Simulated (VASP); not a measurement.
These are PBE GGA, VASP's PBE PAW potentials (set 64) (plane waves; VASP) values and carry that method's errors.

VASP ran on this input.

**KPOINTS**
```
Automatic mesh
0
Gamma
9 9 1
0 0 0
```

### INCAR
```
SYSTEM = TiC(100) slab
PREC = Normal; ENCUT = 450; LREAL = F
LASPH = T
EDIFF = 1E-6; NELM = 100; NELMIN = 4
ALGO = Normal; LMAXMIX = 4
ISMEAR = 1; SIGMA = 0.1
GGA = PE
LWAVE = F; LCHARG = F; LORBIT = 11
LVHAR = T
DIPOL = 0.5 0.5 0.5
LDIPOL = T; IDIPOL = 3
```

**POSCAR**
```
TiC(100) slab
1
    3.0647598429     0.0000000000     0.0000000000
    0.0000000000     3.0647598429     0.0000000000
    0.0000000000     0.0000000000    28.0173141578
Ti C
6 6
Direct
  0.0000000000   0.5000000000   0.3091325416
  0.5000000000   0.0000000000   0.3845789994
  0.0000000000   0.5000000000   0.4613813895
  0.5000000000   0.0000000000   0.5386186105
  1.0000000000   0.5000000000   0.6154210006
  0.5000000000   1.0000000000   0.6908674584
  1.0000000000   0.5000000000   0.3833777535
  0.5000000000   1.0000000000   0.3047894524
  0.0000000000   0.5000000000   0.5391583594
  0.5000000000   1.0000000000   0.4608416406
  0.0000000000   0.5000000000   0.6952105476
  0.5000000000   0.0000000000   0.6166222465
```

POTCAR, in this order: Ti_sv C (PBE.64 set). Program: vasp_std. Read from the step before: WAVECAR.

Question: Predict the energy per atom (σ→0), band gap (on the k-mesh).

Answer: 
```
Property                                                    Result
------------------------  ----------------------------------------
energy per atom (σ→0)                               -9.197 eV/atom
band gap (on the k-mesh)  none (metal, semimetal or under 0.01 eV)
```

File OSZICAR:
```
...
DAV:   1    -0.110366013144E+03   -0.11037E+03   -0.58710E-03  2529   0.107E+00    0.167E-01
DAV:   2    -0.110367758381E+03   -0.17452E-02   -0.29115E-02  2553   0.269E+00    0.276E-01
DAV:   3    -0.110363769710E+03    0.39887E-02   -0.82534E-03  2515   0.128E+00    0.374E-02
DAV:   4    -0.110363793487E+03   -0.23777E-04   -0.65840E-04  2217   0.135E-01    0.101E-02
DAV:   5    -0.110363799060E+03   -0.55729E-05   -0.60193E-05  2331   0.451E-02    0.706E-03
DAV:   6    -0.110363799495E+03   -0.43483E-06   -0.12420E-05  2225   0.429E-02    0.478E-03
DAV:   7    -0.110363800045E+03   -0.55007E-06   -0.14418E-06  1315   0.112E-02
   1 F= -.11036380E+03 E0= -.11036278E+03  d E =-.306932E-02
```

The cell is a thin slab with vacuum, built from TiC (rock salt): (100) face.
